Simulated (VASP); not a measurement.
# CsNaI2 (CuAu-ordered zincblende type (invented)) (P-4m2) in VASP: further runs, part 2 of 2

VASP 6.6.1.

### 3 Single point, PBE

File INCAR:

```
SYSTEM = CsNaI2
  PREC = Accurate
  ENCUT = 520
  EDIFF = 1E-6
  ISMEAR = 0
  SIGMA = 0.02
  LREAL = .FALSE.
  LASPH = .TRUE.
  NELM = 100
  ALGO = Normal
  ISIF = 2
  LWAVE = .FALSE.
  LCHARG = .FALSE.
  GGA = PE
  NBANDS = 23
```

File KPOINTS:

```
Automatic mesh
0
G
  4 4 4
  0 0 0
```

File POSCAR:

```
CsNaI2
1.0
    5.5607250446      0.0000000000      0.0000000000
    0.0000000000      5.5607250446      0.0000000000
    0.0000000000      0.0000000000      7.9872704005
Na Cs I
1 1 2
Direct
    0.0000000000      0.0000000000      0.0000000000
    0.5000000000      0.5000000000      0.5000000000
    0.0000000000      0.5000000000      0.1873791274
    0.5000000000      0.0000000000      0.8126208726
```

Potentials or basis: VASP PAW PBE potentials, release 64 (Na_pv, Cs_sv, I).

Launch:

```sh
cat potpaw_PBE.64/Na_pv/POTCAR potpaw_PBE.64/Cs_sv/POTCAR potpaw_PBE.64/I/POTCAR > POTCAR
mpirun -np 1 vasp_std > vasp.out
```

OUTCAR:

```text
SYSTEM = CsNaI2
   PREC = Accurate
   ENCUT = 520
   EDIFF = 1E-6
   ISMEAR = 0
   LREAL = .FALSE.
   LASPH = .TRUE.
   NELM = 100
   ISIF = 2
   GGA = PE

 ion  position               nearest neighbor table
   1  0.000  0.000  0.000-   3 3.16   4 3.16   3 3.16   4 3.16
   2  0.500  0.500  0.500-
   3  0.000  0.500  0.187-   1 3.16   1 3.16
   4  0.500  0.000  0.813-   1 3.16   1 3.16

  LATTYP: Found a simple tetragonal cell.
 ALAT       =     5.5607250446
 C/A-ratio  =     1.4363721163

  Lattice vectors:

 A1 = (   5.5607250446,   0.0000000000,   0.0000000000)
 A2 = (   0.0000000000,   5.5607250446,   0.0000000000)
 A3 = (   0.0000000000,   0.0000000000,   7.9872704005)

Analysis of symmetry for initial positions (statically):
=====================================================================
 Subroutine PRICEL returns:
 Original cell was already a primitive cell.

 Routine SETGRP: Setting up the symmetry group for a
 simple tetragonal supercell.

 Subroutine GETGRP returns: Found  8 space group operations
 (whereof  8 operations were pure point group operations)
 out of a pool of 16 trial point group operations.

The static configuration has the point symmetry D_2d.

Analysis of symmetry for dynamics (positions and initial velocities):
=====================================================================
 Subroutine PRICEL returns:
 Original cell was already a primitive cell.

 Routine SETGRP: Setting up the symmetry group for a
 simple tetragonal supercell.

 Subroutine GETGRP returns: Found  8 space group operations
 (whereof  8 operations were pure point group operations)
 out of a pool of 16 trial point group operations.

The dynamic configuration has the point symmetry D_2d.

 Subroutine INISYM returns: Found  8 space group operations
 (whereof  8 operations are pure point group operations),
 and found     1 'primitive' translations

----------------------------------------------------------------------------------------

                                     Primitive cell

  volume of cell :     246.9797

  direct lattice vectors                    reciprocal lattice vectors
     5.560725045  0.000000000  0.000000000     0.179832664  0.000000000  0.000000000
     0.000000000  5.560725045  0.000000000     0.000000000  0.179832664  0.000000000
     0.000000000  0.000000000  7.987270400     0.000000000  0.000000000  0.125199217

  length of vectors
     5.560725045  5.560725045  7.987270400     0.179832664  0.179832664  0.125199217

  position of ions in fractional coordinates (direct lattice)
     0.000000000  0.000000000  0.000000000
     0.500000000  0.500000000  0.500000000
     0.000000000  0.500000000  0.187379127
     0.500000000  0.000000000  0.812620873

  ion indices of the primitive-cell ions
   primitive index   ion index
                 1           1
                 2           2
                 3           3
                 4           4

----------------------------------------------------------------------------------------

 KPOINTS: Automatic mesh

Automatic generation of k-mesh.
 Grid dimensions read from file:
 generate k-points for:    4    4    4

 Generating k-lattice:

  Cartesian coordinates                     Fractional coordinates (reciprocal lattice)
     0.044958166  0.000000000  0.000000000     0.250000000  0.000000000  0.000000000
     0.000000000  0.044958166  0.000000000     0.000000000  0.250000000  0.000000000
     0.000000000  0.000000000  0.031299804     0.000000000  0.000000000  0.250000000

  Length of vectors
     0.044958166  0.044958166  0.031299804

  Shift w.r.t. Gamma in fractional coordinates (k-lattice)
     0.000000000  0.000000000  0.000000000

 Subroutine IBZKPT returns following result:
 ===========================================

 Found     18 irreducible k-points:

 Following reciprocal coordinates:
            Coordinates               Weight
  0.000000  0.000000  0.000000      1.000000
  0.250000  0.000000  0.000000      4.000000
  0.500000  0.000000  0.000000      2.000000
  0.250000  0.250000  0.000000      4.000000
  0.500000  0.250000  0.000000      4.000000
  0.500000  0.500000  0.000000      1.000000
[... 10 lines left out ...]
  0.500000  0.250000  0.500000      4.000000
  0.500000  0.500000  0.500000      1.000000
   k-points           NKPTS =     18   k-points in BZ     NKDIM =     18   number of bands    NBANDS=     23
   number of dos      NEDOS =    301   number of ions     NIONS =      4
   total plane-waves  NPLWV = 105840
   dimension x,y,z NGX =    42 NGY =   42 NGZ =   60
   dimension x,y,z NGXF=    84 NGYF=   84 NGZF=  120
   ions per type =               1   1   2
   NGX,Y,Z   is equivalent  to a cutoff of  12.56, 12.56, 12.49 a.u.
   NGXF,Y,Z  is equivalent  to a cutoff of  25.11, 25.11, 24.98 a.u.
 SYSTEM =  CsNaI2
   PREC   = accura    normal or accurate (medium, high low for compatibility)
   ISTART =      0    job   : 0-new  1-cont  2-samecut
   ICHARG =      2    charge: 1-file 2-atom 10-const
   ISPIN  =      1    spin polarized calculation?
   LNONCOLLINEAR =      F non collinear calculations
   LSORBIT =      F    spin-orbit coupling
   LASPH  =      T    aspherical Exc in radial PAW
   ENCUT  =  520.0 eV  38.22 Ry    6.18 a.u.  10.34 10.34 14.85*2*pi/ulx,y,z
   NELM   =    100;   NELMIN=  2; NELMDL= -5     # of ELM steps
   EDIFF  = 0.1E-05   stopping-criterion for ELM
   LREAL  =      F    real-space projection
   EDIFFG = 0.1E-04   stopping-criterion for IOM
   NSW    =      0    number of steps for IOM
   IBRION =     -1    ionic relax: 0-MD 1-quasi-New 2-CG
   NFREE  =      0    steps in history (QN), initial steepest desc. (CG)
   ISIF   =      2    stress and relaxation
   ISYM   =      2    0-nonsym 1-usesym 2-fastsym
   POTIM  = 0.5000    time-step for ionic-motion
   TEBEG  =    0.0;   TEEND  =   0.0 temperature during run
   PSTRESS=    0.0 pullay stress
   NELECT =      30.0000    total number of electrons
   NUPDOWN=      -1.0000    fix difference up-down
   EMIN   =  10.00;   EMAX   =-10.00  energy-range for DOS
   EFERMI =   0.00;   METHOD = LEGACY
   ISMEAR =     0;   SIGMA  =   0.02  broadening in eV -4-tet -1-fermi 0-gaus
   EFERMI_NEDOS =   21; number of points for ismear=-14 and -15
   IALGO  =     38    algorithm
   IMIX   =      4    mixing-type and parameters
     AMIX     =   0.40;   BMIX     =  1.00
     AMIX_MAG =   1.60;   BMIX_MAG =  1.00
  volume/ion in A,a.u.               =      61.74       416.68
  Fermi-wavevector in a.u.,A,eV,Ry     =   0.810765  1.532123  8.943646  0.657339
  Thomas-Fermi vector in A             =   1.920000
   LORBIT       =      0    0 simple, 1 ext, 2 COOP (PROOUT), +10 PAW based schemes
   GGA     = PE    functional components
   LHFCALC =     F    Hartree Fock is set to
   AEXX    =    0.0000 exact exchange contribution
   IVDW    =     0    specifies the selected vdW correction
   LEPSILON=     F    determine dielectric tensor
   LRPA    =     F    only Hartree local field effects (RPA)
 non-spin polarized calculation
 Gauss-broadening in eV      SIGMA  =   0.02
  energy-cutoff  :      520.00
  volume of cell :      246.98
 maximum number of plane-waves:      6678
 NGX is ok and might be reduce to    42
   NGX = 21   NGY = 21   NGZ = 29

 number of electron      29.9999990 magnetization

 Free energy of the ion-electron system (eV)
  ---------------------------------------------------
  ext. energy  EPLUGINS =         0.00000000
  ---------------------------------------------------
  free energy    TOTEN  =       -10.53268909 eV

  energy without entropy =      -10.53268909  energy(sigma->0) =      -10.53268909

 E-fermi :  -1.3244     XC(G=0):  -5.9129

 val. band max:       -1.4243441886   @ k =   0.5000   0.5000   0.0000
 cond. band min:       1.9554503285   @ k =   0.0000   0.0000   0.0000
 fundamental gap:      3.3797945171
 Fermi energy:        -1.3244359802

 k-point     1 :       0.0000    0.0000    0.0000
  band No.  band energies     occupation
      1     -23.9497      2.00000
      2     -23.9216      2.00000
      3     -23.9216      2.00000
      4     -21.7148      2.00000
      5     -11.7959      2.00000
      6     -11.7452      2.00000
[... 457 lines left out ...]
     22       5.9458      0.00000
     23       6.0243      0.00000

------------------------ aborting loop because EDIFF is reached ----------------------------------------

  FORCE on cell =-STRESS in cart. coord.  units (eV):
  Direction    XX          YY          ZZ          XY          YZ          ZX
  --------------------------------------------------------------------------------------
  -------------------------------------------------------------------------------------
  Total        0.0319563      0.0319563      0.0106180      0.0000000      0.0000000      0.0000000
  in kB        0.2073032      0.2073032      0.0688801      0.0000000      0.0000000      0.0000000
  external PRESSURE =       0.1611622 kB  Pullay stress =       0.0000000 kB

 VOLUME and BASIS-vectors are now :
 -----------------------------------------------------------------------------
  energy-cutoff  :      520.00
  volume of cell :      246.98
      direct lattice vectors                 reciprocal lattice vectors
     5.560725045  0.000000000  0.000000000     0.179832664  0.000000000  0.000000000
     0.000000000  5.560725045  0.000000000     0.000000000  0.179832664  0.000000000
     0.000000000  0.000000000  7.987270400     0.000000000  0.000000000  0.125199217

 POSITION                                       TOTAL-FORCE (eV/Angst)
 -----------------------------------------------------------------------------------
      0.00000      0.00000      0.00000         0.000000     -0.000000      0.000000
      2.78036      2.78036      3.99364         0.000000      0.000000      0.000000
      0.00000      2.78036      1.49665         0.000000      0.000000     -0.006900
      2.78036      0.00000      6.49062         0.000000      0.000000      0.006900
 -----------------------------------------------------------------------------------
    total drift:                               -0.000000      0.000000     -0.000000

  FREE ENERGIE OF THE ION-ELECTRON SYSTEM (eV)
  ---------------------------------------------------
  free  energy   TOTEN  =       -10.5326890944 eV

  energy  without entropy=      -10.5326890944  energy(sigma->0) =      -10.53268909
```

OSZICAR:

```text
N       E                     dE             d eps       ncg     rms          rms(c)
DAV:   1     0.210310437634E+03    0.21031E+03   -0.11601E+04   876   0.103E+03
DAV:   2     0.125115170123E+02   -0.19780E+03   -0.18929E+03  1069   0.210E+02
DAV:   3    -0.102618915311E+02   -0.22773E+02   -0.22706E+02  1045   0.777E+01
DAV:   4    -0.109084271928E+02   -0.64654E+00   -0.64625E+00  1063   0.159E+01
DAV:   5    -0.109262123980E+02   -0.17785E-01   -0.17784E-01  1190   0.255E+00    0.238E+00
DAV:   6    -0.105674547776E+02    0.35876E+00   -0.46854E-01  1024   0.234E+00    0.168E+00
DAV:   7    -0.104981499767E+02    0.69305E-01   -0.39910E-01  1060   0.205E+00    0.109E+00
DAV:   8    -0.105285131852E+02   -0.30363E-01   -0.37177E-02   891   0.964E-01    0.298E-01
DAV:   9    -0.105291146682E+02   -0.60148E-03   -0.28063E-03  1168   0.245E-01    0.124E-01
DAV:  10    -0.105325405151E+02   -0.34258E-02   -0.29530E-03   884   0.262E-01    0.225E-02
DAV:  11    -0.105326400499E+02   -0.99535E-04   -0.77238E-05  1077   0.529E-02    0.129E-02
DAV:  12    -0.105326823536E+02   -0.42304E-04   -0.42554E-05   926   0.388E-02    0.105E-02
DAV:  13    -0.105326882656E+02   -0.59120E-05   -0.77270E-06  1073   0.156E-02    0.465E-03
DAV:  14    -0.105326890944E+02   -0.82882E-06   -0.11629E-06   839   0.577E-03
   1 F= -.10532689E+02 E0= -.10532689E+02  d E =-.256352E-14
```

stdout:

```text
POSCAR found type information on POSCAR NaCsI
 POSCAR found :  3 types and       4 ions
 scaLAPACK will be used
 LDA part: xc-table for (Slater+PW92), standard interpolation
 POSCAR, INCAR and KPOINTS ok, starting setup
 FFT: planning ... GRIDC
 FFT: planning ... GRID_SOFT
 FFT: planning ... GRID
 WAVECAR not read
 entering main loop
```

Wall time 51 s (1 thread of AMD EPYC 9R45 (Zen 5), shared host); peak memory 0.32 GiB.

What came out:

```yaml
Free_energy: -10.5327 eV
Pressure: 0.0 GPa
Largest_force: 0.007 eV/Å
Band_gap_on_the_k_mesh: 3.38 eV (least direct gap 3.56 eV)
```

Forces in eV/Å, atoms in the order of the input:
```
Na   0.000  0.000  0.000
Cs   0.000  0.000  0.000
I    0.000  0.000 -0.007
I    0.000  0.000  0.007
```

Levels at points of the mesh, in eV from the valence-band top:
```csv
k point,band 11,band 12,band 13,band 14,band 15,band 16,band 17,band 18,band 19,band 20
"(0.00, 0.00, 0.00)",-0.54,-0.54,-0.25,-0.18,-0.18,3.38,4.68,5.49,6.22,6.92
"(0.50, 0.00, 0.00)",-0.63,-0.48,-0.29,-0.27,-0.19,5.00,5.10,5.49,6.13,6.28
"(0.50, 0.50, 0.00)",-0.74,-0.52,-0.40,-0.40,0.00,4.89,5.15,5.15,6.92,7.10
"(0.00, 0.00, 0.50)",-0.59,-0.59,-0.47,-0.12,-0.12,4.40,4.44,5.42,5.83,6.63
"(0.50, 0.00, 0.50)",-0.80,-0.48,-0.29,-0.19,-0.10,4.80,5.38,5.78,5.94,5.97
"(0.50, 0.50, 0.50)",-0.60,-0.47,-0.38,-0.38,-0.29,5.12,5.16,5.16,6.75,6.92
```

Caveat: spin-orbit coupling is left out, which moves the levels of the heavy elements. A k mesh can miss the band edges.

### 4 Relaxation of cell and atoms, PBE

This run uses another cell than the first one, of 61.91 Å³/atom.

File INCAR:

```
SYSTEM = CsNaI2
PREC = Accurate
ENCUT = 600
EDIFF = 1E-7
ISMEAR = 0
SIGMA = 0.02
LREAL = .FALSE.
LASPH = .TRUE.
NELM = 80
ALGO = Normal
ISIF = 3
LWAVE = .FALSE.
LCHARG = .FALSE.
GGA = PE
IBRION = 2
NSW = 100
EDIFFG = -0.005
```

KPOINTS is that of step 3.

File POSCAR:

```
CsNaI2
1.0
    5.5586542400      0.0000000000      0.0000000000
    0.0000000000      5.5586542400      0.0000000000
    0.0000000000      0.0000000000      8.0145982296
Na Cs I
1 1 2
Direct
    0.0000000000      0.0000000000      0.0000000000
    0.5000000000      0.5000000000      0.5000000000
    0.0000000000      0.5000000000      0.1870853864
    0.5000000000      0.0000000000      0.8129146136
```

Launch:

```sh
cat potpaw_PBE.64/Na_pv/POTCAR potpaw_PBE.64/Cs_sv/POTCAR potpaw_PBE.64/I/POTCAR > POTCAR
mpirun -np 1 vasp_std > vasp.out
```

It took 2 min on 1 thread of AMD EPYC 9R45 (Zen 5), shared host; peak memory 0.46 GiB.

Results (log left out):

- Free energy: -10.5327 eV
- Relaxed volume: 61.81 Å³/atom
- Relaxed cell: a = 5.560 Å, b = 5.560 Å, c = 7.999 Å, α = 90.00°, β = 90.00°, γ = 90.00°
- Space group after relaxing (to 0.1 Å): P-4m2 (No. 115)
- Energy gained by relaxing: 0.0 meV/atom
- Ionic steps: 3
- Pressure after relaxing: 0.0 GPa
- Band gap on the k mesh: 3.38 eV (least direct gap 3.55 eV)

Final structure:
```yaml
crystal:
  lattice:
    - [5.55969, 0.00000, 0.00000]
    - [0.00000, 5.55969, 0.00000]
    - [0.00000, 0.00000, 7.99928]
  atoms:
    - { symbol: Na, position: [0.00000, 0.00000, 0.00000] }
    - { symbol: Cs, position: [0.50000, 0.50000, 0.50000] }
    - { symbol: I, position: [0.00000, 0.50000, 0.18715] }
    - { symbol: I, position: [0.50000, 0.00000, 0.81285] }
```

Levels at points of the mesh, in eV from the valence-band top:
| k point | band 13 | band 14 | band 15 | band 16 | band 17 | band 18 |
| --- | --- | --- | --- | --- | --- | --- |
| (0.00, 0.00, 0.00) | -0.25 | -0.18 | -0.18 | 3.38 | 4.68 | 5.48 |
| (0.50, 0.00, 0.00) | -0.29 | -0.27 | -0.18 | 4.99 | 5.10 | 5.48 |
| (0.50, 0.50, 0.00) | -0.40 | -0.40 | 0.00 | 4.89 | 5.15 | 5.15 |
| (0.00, 0.00, 0.50) | -0.46 | -0.11 | -0.11 | 4.39 | 4.44 | 5.41 |
| (0.50, 0.00, 0.50) | -0.29 | -0.19 | -0.10 | 4.80 | 5.37 | 5.77 |
| (0.50, 0.50, 0.50) | -0.38 | -0.38 | -0.29 | 5.11 | 5.16 | 5.16 |

Caveat: spin-orbit coupling is left out, which moves the levels of the heavy elements. A k mesh can miss the band edges.

### 5 Summary

```tsv
task	level	potentials or basis	cell	cutoff (eV)	smearing	gap on the mesh (eV)	pressure (GPa)	largest force (eV/Å)
single point	LDA	VASP PAW LDA potentials, release 64 (Na_pv, Cs_sv, I)	a = 5.655, b = 5.655, c = 7.713 Å, 4 atoms, atomic positions A	520	gaussian 0.01 eV	3.08	-1.0	0.02
single point	PBE	VASP PAW PBE potentials, release 64 (Na_pv, Cs_sv, I)	a = 5.561, b = 5.561, c = 7.987 Å, 4 atoms, atomic positions B	520	gaussian 0.02 eV	3.38	0.0	0.01
relaxation of cell and atoms	PBE	VASP PAW PBE potentials, release 64 (Na_pv, Cs_sv, I)	relaxed from a = 5.559, b = 5.559, c = 8.015 Å, 4 atoms, atomic positions C	600	gaussian 0.02 eV	3.38	0.0	-
```

Alike in all rows: no spin polarisation; k mesh 4 × 4 × 4.

Caveats: spin-orbit coupling is left out, which moves the levels of the heavy elements.

Absolute energies hang on the potentials; compare differences alone.
